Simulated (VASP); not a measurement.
Input:

```xyz
3
Lattice="2.2746 -3.9397 0.0000 2.2746 3.9397 0.0000 0.0000 0.0000 6.0486" Properties=species:S:1:pos:R:3 pbc="T T T"
Te     0.5982     1.0361     4.0324
Te     3.3528     0.0000     0.0000
Te     0.5982    -1.0361     2.0162
```

Level of theory: PBE GGA, VASP's PBE PAW potentials (set 64) (plane waves; VASP). Run with 400 eV cut-off, 4×4×3 Γ-centred mesh, Gaussian smearing of 0.050 eV, potentials Te.

The ions, cell shape and volume are relaxed. Predict the relaxed structure.

```xyz
3
Lattice="2.2882 -3.9633 0.0000 2.2882 3.9633 0.0000 0.0000 0.0000 5.9010" Properties=species:S:1:pos:R:3 pbc="T T T"
Te     2.8954    -2.9116     3.9340
Te     3.3620     0.0000     0.0000
Te     2.8954     2.9116     1.9670
```
Space group P3_121 (152), at a tolerance of 0.03 Å.

How do energy and volume change from the first to the last step?

The energy (σ→0) changes by -3.2 meV/atom and the volume by -1.3 %, in 6 ionic steps.

```tsv
step	E(σ→0) (eV)	max force (eV/Å)	pressure (GPa)	volume (Å³)
1	-9.3954	0.021	-0.68	108.41
2	-9.4006	0.114	0.45	106.02
3	-9.4013	0.078	0.15	106.63
4	-9.4032	0.055	0.11	106.75
5	-9.4051	0.008	-0.04	107.07
6	-9.4051	0.001	-0.02	107.03
```

This is elemental tellurium in its trigonal chain structure. The k-mesh is coarse, so a denser one may shift the relaxed cell by as much as the small changes seen here. Symmetry was kept, so distortions that lower it aren't found.
